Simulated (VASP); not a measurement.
InGaO:

```xyz
12
Lattice="3.2017 -0.0260 0.0250 -3.2468 5.3871 0.0136 0.1116 0.0994 14.3624" Properties=species:S:1:pos:R:3 pbc="T T T"
In    0.0807    1.7637    8.6326
In   -1.5841    4.5053    8.6329
In    1.6204    0.9259    5.8515
In    0.1606    3.5767    5.8314
Ga   -3.1373    5.3195    1.2559
Ga   -1.5996    2.7005    1.2418
Ga    0.0067    5.4082   13.0193
Ga   -1.5586    2.8473   13.1430
O    -0.0668    1.7917    2.0440
O    -1.6317    4.4475    1.9812
O     1.6700    0.9697   12.4003
O     0.1512    3.6403   12.4054
```

The cell was built by a generator and needn't be a form met in nature.

- Program: VASP 6.6.1
- Task: relaxation of cell and atoms
- Functional: PBE
- Potentials or basis: VASP PAW PBE potentials, release 64 (In_d, Ga_d, O)
- Cutoff: 520 eV
- k mesh: 8 × 8 × 2
- Occupations: gaussian, width 0.15 eV
- Spin: no spin polarisation

At the start: pressure 1.1 GPa; volume 20.54 Å³/atom.

Question: Where does the relaxation end?

Answer: Over 31 steps the energy falls by 37.7 meV/atom and the volume is 20.66 Å³/atom (+0.6 %); space group P1 (No. 1, to 0.05 Å).

The path:
```csv
step,energy change (eV),largest force (eV/Å),pressure (GPa),volume (Å³)
1,0.0000,1.5831,1.07,246.48
2,-0.3027,0.4778,-0.66,251.38
3,-0.3027,0.4827,-0.99,251.39
4,-0.3860,0.4775,0.28,247.86
5,-0.3882,0.5741,0.47,247.22
6,-0.4289,0.1874,0.10,248.07
7,-0.4298,0.1898,0.02,248.19
8,-0.4385,0.0973,-0.01,248.38
9,-0.4410,0.0968,-0.07,248.49
10,-0.4404,0.1967,-0.06,248.72
11,-0.4417,0.1361,-0.07,248.57
12,-0.4461,0.0747,0.54,248.28
13,-0.4464,0.0739,0.05,248.24
14,-0.4468,0.0732,0.13,248.17
15,-0.4470,0.0947,0.34,248.02
16,-0.4470,0.0757,-0.17,248.11
17,-0.4470,0.0861,0.14,248.06
18,-0.4487,0.0773,-0.02,248.73
19,-0.4488,0.0606,-0.07,248.62
20,-0.4500,0.0656,0.32,248.50
21,-0.4499,0.0567,-0.09,248.52
22,-0.4500,0.0591,-0.07,248.51
23,-0.4505,0.0392,0.20,248.00
24,-0.4505,0.0447,0.02,248.10
25,-0.4505,0.0376,0.15,248.05
26,-0.4505,0.0448,0.10,248.07
27,-0.4510,0.0383,-0.01,248.11
28,-0.4512,0.0527,-0.03,248.15
29,-0.4517,0.0411,0.03,248.07
30,-0.4520,0.0578,-0.01,247.97
31,-0.4525,0.0300,-0.11,247.86
```

Final structure:
```
In Ga O
1.0
     3.13788    0.00188    0.01149
    -3.13400    5.48584    0.01209
     0.04524    0.06381   14.39454
In Ga O
4 4 4
Direct
  0.32315 0.32227 0.60638
  0.32521 0.82267 0.60512
  0.68064 0.16458 0.39955
  0.68952 0.66474 0.39746
  0.99023 0.99366 0.08670
  0.99049 0.49353 0.08679
  0.00460 0.99988 0.91194
  0.00486 0.49979 0.91196
  0.32058 0.32480 0.13737
  0.32044 0.82499 0.13731
  0.67339 0.16836 0.86122
  0.67436 0.66874 0.86139
```

Run time: the PBE cell relaxation behind this (12 atoms in its input) took 25 min on 8 MPI ranks of Intel Xeon Platinum 8488C (Sapphire Rapids). Launch command: `mpirun -np 8 vasp_std > vasp.out`. The host was shared with other jobs, which can slow a run.
